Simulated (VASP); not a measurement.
# RuPb (P1) in VASP: a series of runs, part 2 of 2

VASP 6.6.1.

**3. Single point, PBE**

File INCAR:

```
SYSTEM = RuPb
  PREC = Accurate
  ENCUT = 520
  EDIFF = 1E-6
  ISMEAR = 0
  SIGMA = 0.1
  LREAL = .FALSE.
  LASPH = .TRUE.
  NELM = 80
  ALGO = Fast
  ISIF = 2
  LWAVE = .FALSE.
  LCHARG = .FALSE.
  GGA = PE
  NBANDS = 66
```

File KPOINTS:

```
Automatic mesh
0
G
  2 3 3
  0 0 0
```

File POSCAR:

```
RuPb
1.0
    7.5237720000      0.0000000000      0.0000000000
    0.0000000000      4.4346120000      0.0000000000
    0.0000000000      0.0000000000      5.8231190000
Pb Ru
4 4
Direct
    0.1803342791      0.2473147594      0.1279668164
    0.3219601817      0.7501244754      0.6285385890
    0.6793282678      0.2490407278      0.3735111716
    0.8195498216      0.7495449433      0.8708556360
    0.0345959447      0.2510573642      0.6162369342
    0.4658497094      0.7502850306      0.1154788353
    0.5360061416      0.2495165304      0.8810481118
    0.9634317733      0.7555538117      0.3856826556
```

Potentials or basis: VASP PAW PBE potentials, release 64 (Pb_d, Ru_pv).

Run with:

```sh
$ cat potpaw_PBE.64/Pb_d/POTCAR potpaw_PBE.64/Ru_pv/POTCAR > POTCAR
$ mpirun -np 1 vasp_std > vasp.out
```

OUTCAR:

```text
SYSTEM = RuPb
   PREC = Accurate
   ENCUT = 520
   EDIFF = 1E-6
   ISMEAR = 0
   LREAL = .FALSE.
   LASPH = .TRUE.
   NELM = 80
   ISIF = 2
   GGA = PE

 ion  position               nearest neighbor table
   1  0.180  0.247  0.128-   7 3.04   5 3.05   6 3.08   6 3.10   8 3.11   8 3.16   5 3.18   2 3.80
                             4 3.81   2 3.81   2 3.82   4 3.82   2 3.82   3 4.02   3 4.03
   2  0.322  0.750  0.629-   6 3.04   8 3.05   5 3.09   5 3.10   7 3.11   7 3.11   6 3.18   3 3.79
                             3 3.79   1 3.80   1 3.81   1 3.82   1 3.82   4 4.00   4 4.03
   3  0.679  0.249  0.374-   5 3.02   8 3.06   7 3.06   8 3.10   6 3.12   6 3.13   7 3.15   2 3.79
                             2 3.79   4 3.80   4 3.80   4 3.82   4 3.82   1 4.02   1 4.03
   4  0.820  0.750  0.871-   6 3.02   8 3.03   7 3.08   7 3.08   5 3.11   5 3.12   8 3.19   3 3.80
                             3 3.80   1 3.81   1 3.82   3 3.82   3 3.82   2 4.00   2 4.03
   5  0.035  0.251  0.616-   8 2.63   8 2.66   3 3.02   1 3.05   2 3.09   2 3.10   4 3.11   4 3.12
                             1 3.18
   6  0.466  0.750  0.115-   7 2.65   7 2.66   4 3.02   2 3.04   1 3.08   1 3.10   3 3.12   3 3.13
                             2 3.18
   7  0.536  0.250  0.881-   6 2.65   6 2.66   1 3.04   3 3.06   4 3.08   4 3.08   2 3.11   2 3.11
                             3 3.15
   8  0.963  0.756  0.386-   5 2.63   5 2.66   4 3.03   2 3.05   3 3.06   3 3.10   1 3.11   1 3.16
[... 881 lines left out ...]
     65      10.8036      0.00000
     66      10.8223      0.00000

------------------------ aborting loop because EDIFF is reached ----------------------------------------

  FORCE on cell =-STRESS in cart. coord.  units (eV):
  Direction    XX          YY          ZZ          XY          YZ          ZX
  --------------------------------------------------------------------------------------
  -------------------------------------------------------------------------------------
  Total      -11.8610234    -16.2019653    -15.2535323      0.0276478     -0.0167450     -0.0827635
  in kB      -97.8105780   -133.6076608   -125.7865161      0.2279947     -0.1380856     -0.6824999
  external PRESSURE =    -119.0682516 kB  Pullay stress =       0.0000000 kB

 VOLUME and BASIS-vectors are now :
 -----------------------------------------------------------------------------
  energy-cutoff  :      520.00
  volume of cell :      194.29
      direct lattice vectors                 reciprocal lattice vectors
     7.523772000  0.000000000  0.000000000     0.132912055  0.000000000  0.000000000
     0.000000000  4.434612000  0.000000000     0.000000000  0.225498871  0.000000000
     0.000000000  0.000000000  5.823119000     0.000000000  0.000000000  0.171729274

 POSITION                                       TOTAL-FORCE (eV/Angst)
 -----------------------------------------------------------------------------------
      1.35679      1.09674      0.74517        -0.046600      0.021648     -0.140499
      2.42236      3.32651      3.66005         0.014232     -0.013635     -0.173840
      5.11111      1.10440      2.17500        -0.062057      0.009321      0.130803
      6.16611      3.32394      5.07110         0.058371     -0.000111      0.169235
      0.26029      1.11334      3.58842        -0.566042      0.046243     -0.678588
      3.50495      3.32722      0.67245         0.580601     -0.024353     -0.646994
      4.03279      1.10651      5.13045        -0.560352     -0.001026      0.673737
      7.24864      3.35059      2.24588         0.581847     -0.038086      0.666146
 -----------------------------------------------------------------------------------
    total drift:                               -0.000265     -0.000219     -0.000210

  FREE ENERGIE OF THE ION-ELECTRON SYSTEM (eV)
  ---------------------------------------------------
  free  energy   TOTEN  =       -45.5319422824 eV

  energy  without entropy=      -45.4763249825  energy(sigma->0) =      -45.50413363
```

OSZICAR:

```text
N       E                     dE             d eps       ncg     rms          rms(c)
DAV:   1     0.162627141793E+04    0.16263E+04   -0.58190E+04  1336   0.204E+03
DAV:   2     0.130904515082E+03   -0.14954E+04   -0.14577E+04  1330   0.619E+02
DAV:   3    -0.338776527007E+02   -0.16478E+03   -0.15275E+03  1462   0.231E+02
DAV:   4    -0.461612337963E+02   -0.12284E+02   -0.11387E+02  1720   0.564E+01
DAV:   5    -0.466344210507E+02   -0.47319E+00   -0.46450E+00  1672   0.108E+01    0.103E+01
RMM:   6    -0.458126683198E+02    0.82175E+00   -0.35977E+00  1354   0.928E+00    0.398E+00
RMM:   7    -0.458475040316E+02   -0.34836E-01   -0.10951E+00  1788   0.474E+00    0.612E+00
RMM:   8    -0.457851422055E+02    0.62362E-01   -0.54243E-01  1623   0.314E+00    0.540E+00
RMM:   9    -0.455529497325E+02    0.23219E+00   -0.33018E-01  1489   0.260E+00    0.158E+00
RMM:  10    -0.455357690054E+02    0.17181E-01   -0.84939E-02  2109   0.139E+00    0.694E-01
RMM:  11    -0.455360698524E+02   -0.30085E-03   -0.28922E-02  1541   0.898E-01    0.721E-01
RMM:  12    -0.455320935889E+02    0.39763E-02   -0.12227E-02  1939   0.486E-01    0.236E-01
RMM:  13    -0.455317782161E+02    0.31537E-03   -0.29528E-03  1869   0.248E-01    0.680E-02
RMM:  14    -0.455319036634E+02   -0.12545E-03   -0.11921E-03  1984   0.113E-01    0.354E-02
RMM:  15    -0.455319343286E+02   -0.30665E-04   -0.31454E-04  2005   0.718E-02    0.162E-02
RMM:  16    -0.455319398255E+02   -0.54969E-05   -0.10599E-04  1977   0.326E-02    0.928E-03
RMM:  17    -0.455319413593E+02   -0.15338E-05   -0.32452E-05  1560   0.178E-02    0.379E-03
RMM:  18    -0.455319422824E+02   -0.92311E-06   -0.96182E-06  1439   0.125E-02
   1 F= -.45531942E+02 E0= -.45504134E+02  d E =-.556173E-01
```

stdout:

```text
POSCAR found type information on POSCAR PbRu
 POSCAR found :  2 types and       8 ions
 scaLAPACK will be used
 LDA part: xc-table for (Slater+PW92), standard interpolation
 POSCAR, INCAR and KPOINTS ok, starting setup
 FFT: planning ... GRIDC
 FFT: planning ... GRID_SOFT
 FFT: planning ... GRID
 WAVECAR not read
 entering main loop
```

It took 4.7 min on 1 thread of Intel Xeon Platinum 8375C at 2.90GHz (Ice Lake), shared host; peak memory 0.35 GiB.

Results:

```yaml
Free_energy: -45.5319 eV
Pressure: -11.9 GPa
Largest_force: 0.885 eV/Å
Band_gap_on_the_k_mesh: none (metal or under the smearing width)
```

Forces on the atoms (eV/Å):
```
Pb  -0.047  0.022 -0.140
Pb   0.014 -0.014 -0.174
Pb  -0.062  0.009  0.131
Pb   0.058  0.000  0.169
Ru  -0.566  0.046 -0.679
Ru   0.581 -0.024 -0.647
Ru  -0.560 -0.001  0.674
Ru   0.582 -0.038  0.666
```

Caveat: the k mesh is coarse (spacing up to 0.47 Å⁻¹), so the values aren't converged.

**4. Single point, PBE**

File INCAR:

```
SYSTEM = RuPb
ALGO = Fast ; EDIFF = 1E-7
ENCUT = 520 ; GGA = PE
ISIF = 2 ; ISMEAR = 0
LASPH = .True. ; LCHARG = .False.
LREAL = .False. ; LWAVE = .False.
NBANDS = 66 ; NELM = 60
PREC = Accurate ; SIGMA = 0.1
```

File KPOINTS:

```
k-points
0
Gamma
  2 3 3
  0 0 0
```

File POSCAR:

```
RuPb
1.0
    7.5237720000      0.0000000000      0.0000000000
    0.0000000000      4.4346120000      0.0000000000
    0.0000000000      0.0000000000      5.8231190000
Pb Ru
4 4
Direct
    0.1798742705      0.2465830156      0.1280679650
    0.3235080755      0.7504392718      0.6285430540
    0.6787235179      0.2490450123      0.3743930014
    0.8196841956      0.7493356803      0.8699830795
    0.0332532671      0.2511040425      0.6154207050
    0.4678219914      0.7506555252      0.1150343999
    0.5352143845      0.2487349513      0.8792708856
    0.9640886247      0.7585955660      0.3868808108
```

Potentials or basis: VASP PAW PBE potentials, release 64 (Pb_d, Ru_pv).

Run with:

```sh
$ cat potpaw_PBE.64/Pb_d/POTCAR potpaw_PBE.64/Ru_pv/POTCAR > POTCAR
$ mpirun -np 1 vasp_std > vasp.out
```

OUTCAR:

```text
SYSTEM = RuPb
   EDIFF = 1E-7
   ENCUT = 520
   GGA = PE
   ISIF = 2
   ISMEAR = 0
   LASPH = .True.
   LREAL = .False.
   NELM = 60
   PREC = Accurate

 ion  position               nearest neighbor table
   1  0.180  0.247  0.128-   7 3.04   5 3.04   6 3.09   8 3.10   6 3.11   8 3.17   5 3.18   4 3.80
                             2 3.80   2 3.81   4 3.82   2 3.82   2 3.83   3 4.02   3 4.03
   2  0.324  0.750  0.629-   6 3.03   8 3.05   7 3.09   7 3.10   5 3.11   5 3.12   6 3.18   3 3.77
                             3 3.78   1 3.80   1 3.81   1 3.82   1 3.83   4 3.99   4 4.04
   3  0.679  0.249  0.374-   5 3.01   8 3.06   7 3.08   6 3.11   8 3.12   6 3.12   7 3.13   2 3.77
                             2 3.78   4 3.79   4 3.79   4 3.83   4 3.83   1 4.02   1 4.03
[... 902 lines left out ...]

 VOLUME and BASIS-vectors are now :
 -----------------------------------------------------------------------------
  energy-cutoff  :      520.00
  volume of cell :      194.29
      direct lattice vectors                 reciprocal lattice vectors
     7.523772000  0.000000000  0.000000000     0.132912055  0.000000000  0.000000000
     0.000000000  4.434612000  0.000000000     0.000000000  0.225498871  0.000000000
     0.000000000  0.000000000  5.823119000     0.000000000  0.000000000  0.171729274

 POSITION                                       TOTAL-FORCE (eV/Angst)
 -----------------------------------------------------------------------------------
      1.35333      1.09350      0.74576        -0.022549      0.029321     -0.144239
      2.43400      3.32791      3.66008        -0.004307     -0.020588     -0.187274
      5.10656      1.10442      2.18013        -0.071331      0.012606      0.119414
      6.16712      3.32301      5.06601         0.050408      0.000822      0.183609
      0.25019      1.11355      3.58367        -0.546965      0.079073     -0.677640
      3.51979      3.32887      0.66986         0.564658     -0.040817     -0.638892
      4.02683      1.10304      5.12010        -0.538471      0.004554      0.682991
      7.25358      3.36408      2.25285         0.568556     -0.064972      0.662031
 -----------------------------------------------------------------------------------
    total drift:                                0.000037     -0.000105     -0.000289

  FREE ENERGIE OF THE ION-ELECTRON SYSTEM (eV)
  ---------------------------------------------------
  free  energy   TOTEN  =       -45.5540210202 eV

  energy  without entropy=      -45.4965964343  energy(sigma->0) =      -45.52530873
```

OSZICAR:

```text
N       E                     dE             d eps       ncg     rms          rms(c)
DAV:   1     0.162699077940E+04    0.16270E+04   -0.58189E+04  1336   0.204E+03
DAV:   2     0.130949883062E+03   -0.14960E+04   -0.14592E+04  1338   0.619E+02
DAV:   3    -0.335227251359E+02   -0.16447E+03   -0.15201E+03  1444   0.231E+02
[... 12 lines left out ...]
RMM:  16    -0.455540192742E+02   -0.82862E-05   -0.13022E-04  2116   0.314E-02    0.123E-02
RMM:  17    -0.455540200959E+02   -0.82171E-06   -0.28464E-05  1980   0.171E-02    0.372E-03
RMM:  18    -0.455540207978E+02   -0.70195E-06   -0.11122E-05  1800   0.102E-02    0.319E-03
RMM:  19    -0.455540209757E+02   -0.17785E-06   -0.29161E-06  1554   0.592E-03    0.115E-03
RMM:  20    -0.455540210202E+02   -0.44558E-07   -0.93681E-07  1355   0.314E-03
   1 F= -.45554021E+02 E0= -.45525309E+02  d E =-.574246E-01
```

Wall time 6.9 min (1 thread of Intel Xeon Platinum 8375C at 2.90GHz (Ice Lake), shared host); peak memory 0.34 GiB.

Results:

| Item | Value |
| --- | --- |
| Free energy | -45.5540 eV |
| Pressure | -11.8 GPa |
| Largest force | 0.875 eV/Å |
| Band gap on the k mesh | none (metal or under the smearing width) |

Forces in eV/Å, atoms in the order of the input:
```
Pb  -0.023  0.029 -0.144
Pb  -0.004 -0.021 -0.187
Pb  -0.071  0.013  0.119
Pb   0.050  0.001  0.184
Ru  -0.547  0.079 -0.678
Ru   0.565 -0.041 -0.639
Ru  -0.538  0.005  0.683
Ru   0.569 -0.065  0.662
```

Levels at points of the mesh, in eV from the Fermi level:
```csv
k point,band 52,band 53,band 54,band 55,band 56,band 57,band 58,band 59,band 60,band 61
"(0.00, 0.00, 0.00)",-0.59,-0.54,-0.49,-0.26,-0.13,0.11,0.24,0.41,1.25,1.27
"(0.50, 0.00, 0.00)",-0.50,-0.25,-0.24,-0.05,-0.02,0.02,0.06,0.62,0.63,1.28
```

Caveat: the k mesh is coarse (spacing up to 0.47 Å⁻¹), so the values aren't converged.
